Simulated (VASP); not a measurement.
Calculation: PBE GGA, VASP's PBE PAW potentials (set 64) (plane waves; VASP 6.6.1).

VASP input:

File POSCAR:
```
Ga
1.0
  4.0246740000   0.0000000000   0.0000000000
 -2.0123370000   3.4854700000   0.0000000000
  0.0000000000   0.0000000000  14.0000000000
Ga
2
Cartesian
  0.0000000000   0.0000000000   7.0000000000
  2.0123390123   1.1618221715   7.0000000000
```

INCAR:
```
SYSTEM = Ga
PREC = Accurate
ENCUT = 300
EDIFF = 1E-6
NELM = 100
ALGO = Normal
LREAL = .FALSE.
LASPH = .TRUE.
ISMEAR = -1
SIGMA = 0.05
GGA = PE
LMAXMIX = 4
LWAVE = .FALSE.
LCHARG = .FALSE.
ISIF = 2
```

### KPOINTS
```
Automatic mesh
0
Gamma
  7 7 1
```

POTCAR, in this order: Ga_d (PBE.64 set). Program: vasp_std.

Output

OSZICAR:
```
       N       E                     dE             d eps       ncg     rms          rms(c)
DAV:   1     0.103632278281E+03    0.10363E+03   -0.10548E+04   304   0.108E+03
DAV:   2     0.166778074840E+01   -0.10196E+03   -0.10111E+03   340   0.242E+02
DAV:   3    -0.440280318528E+01   -0.60706E+01   -0.59868E+01   331   0.754E+01
DAV:   4    -0.453954424061E+01   -0.13674E+00   -0.13642E+00   340   0.125E+01
DAV:   5    -0.454337148746E+01   -0.38272E-02   -0.38270E-02   383   0.186E+00    0.255E+00
DAV:   6    -0.438431207002E+01    0.15906E+00   -0.69625E-02   298   0.383E+00    0.136E+00
DAV:   7    -0.429799766079E+01    0.86314E-01   -0.14359E-01   287   0.393E+00    0.202E-01
DAV:   8    -0.429231227080E+01    0.56854E-02   -0.33187E-02   343   0.178E+00    0.142E-01
DAV:   9    -0.428933679489E+01    0.29755E-02   -0.21819E-03   346   0.348E-01    0.773E-02
DAV:  10    -0.428706181675E+01    0.22750E-02   -0.12346E-03   289   0.317E-01    0.391E-02
DAV:  11    -0.428734958795E+01   -0.28777E-03   -0.79500E-04   279   0.238E-01    0.339E-02
DAV:  12    -0.428735809034E+01   -0.85024E-05   -0.92394E-04   286   0.353E-01    0.202E-02
DAV:  13    -0.428802406879E+01   -0.66598E-03   -0.20781E-04   289   0.168E-01    0.122E-02
DAV:  14    -0.428843579377E+01   -0.41172E-03   -0.73057E-05   277   0.380E-02    0.410E-03
DAV:  15    -0.428865158169E+01   -0.21579E-03   -0.61357E-05   219   0.204E-02    0.249E-03
DAV:  16    -0.428865713443E+01   -0.55527E-05   -0.12352E-06   268   0.750E-03    0.137E-03
DAV:  17    -0.428866148892E+01   -0.43545E-05   -0.49249E-07   216   0.560E-03    0.513E-04
DAV:  18    -0.428866156133E+01   -0.72407E-07   -0.17288E-08   239   0.145E-03
   1 F= -.42886616E+01 E0= -.42834241E+01  d E =-.104750E-01
```

OUTCAR:
```
------------------------ aborting loop because EDIFF is reached ----------------------------------------
  FORCE on cell =-STRESS in cart. coord.  units (eV):
  Direction    XX          YY          ZZ          XY          YZ          ZX
  --------------------------------------------------------------------------------------
  Total        4.2952478      4.2952480     -0.0340821      0.0000000      0.0000000      0.0000000
  in kB       35.0411791     35.0411806     -0.2780464      0.0000000      0.0000000      0.0000000
  external PRESSURE =      23.2681044 kB  Pullay stress =       0.0000000 kB
  volume of cell :      196.39
      direct lattice vectors                 reciprocal lattice vectors
     4.024674000  0.000000000  0.000000000     0.248467329  0.143452676  0.000000000
    -2.012337000  3.485470000  0.000000000     0.000000000  0.286905353  0.000000000
     0.000000000  0.000000000 14.000000000     0.000000000  0.000000000  0.071428571
 POSITION                                       TOTAL-FORCE (eV/Angst)
 -----------------------------------------------------------------------------------
      0.00000      0.00000      7.00000        -0.000000      0.000000      0.000000
      2.01234      1.16182      7.00000         0.000000      0.000000      0.000000
 -----------------------------------------------------------------------------------
    total drift:                               -0.000520      0.000300      0.000000
  FREE ENERGIE OF THE ION-ELECTRON SYSTEM (eV)
  ---------------------------------------------------
  free  energy   TOTEN  =        -4.2886615613 eV

  energy  without entropy=       -4.2781865868  energy(sigma->0) =       -4.28342407
```
(Selected blocks of OUTCAR.)

**OUTCAR**
```
 val. band max:       -2.5645307479   @ k =   0.4286   0.0000   0.0000

 cond. band min:      -2.3529339059   @ k =   0.1429   0.1429   0.0000


 Fermi energy:        -2.4189605034

 k-point     1 :       0.0000    0.0000    0.0000
  band No.  band energies     occupation
      1     -17.4512      2.00000
      2     -17.2567      2.00000
      3     -17.2567      2.00000
      4     -17.2278      2.00000
      5     -17.2278      2.00000
      6     -16.9666      2.00000
      7     -16.9666      2.00000
      8     -16.9062      2.00000
      9     -16.9062      2.00000
     10     -16.8902      2.00000
     11     -11.3920      2.00000
     12      -3.8537      2.00000
     13      -0.6997      0.00000
     14      -0.6996      0.00000
     15       0.8198      0.00000
     16       1.1341      0.00000
     17       1.9525      0.00000

 k-point     2 :       0.1429    0.0000    0.0000
  band No.  band energies     occupation
      1     -17.4466      2.00000
      2     -17.2966      2.00000
      3     -17.2896      2.00000
      4     -17.2652      2.00000
      5     -17.2474      2.00000
      6     -16.9267      2.00000
      7     -16.9211      2.00000
      8     -16.8982      2.00000
      9     -16.8820      2.00000
     10     -16.8631      2.00000
     11     -11.1609      2.00000
     12      -3.6011      2.00000
     13      -2.6632      1.98500
     14      -1.2363      0.00000
     15       1.0637      0.00000
     16       2.0415      0.00000
     17       2.1991      0.00000

 k-point     3 :       0.2857    0.0000    0.0000
  band No.  band energies     occupation
      1     -17.4613      2.00000
      2     -17.3913      2.00000
      3     -17.3511      2.00000
      4     -17.2833      2.00000
      5     -17.2237      2.00000
      6     -16.9571      2.00000
      7     -16.9331      2.00000
      8     -16.8815      2.00000
      9     -16.7599      2.00000
     10     -16.7512      2.00000
     11     -10.4710      2.00000
...
```

At this cut-off the stress carries a Pulay error, which pulls relaxed volumes low. The cell holds a wide vacuum, so values per volume refer to the whole cell.

The cell is a hypothetical flat honeycomb sheet of gallium with vacuum, not relaxed; its forces vanish by symmetry. It is a metal: band 13 is empty at Γ and filled at other k-points, so the printed band edges are only the levels nearest the Fermi energy on this coarse 7 × 7 mesh, not a gap.
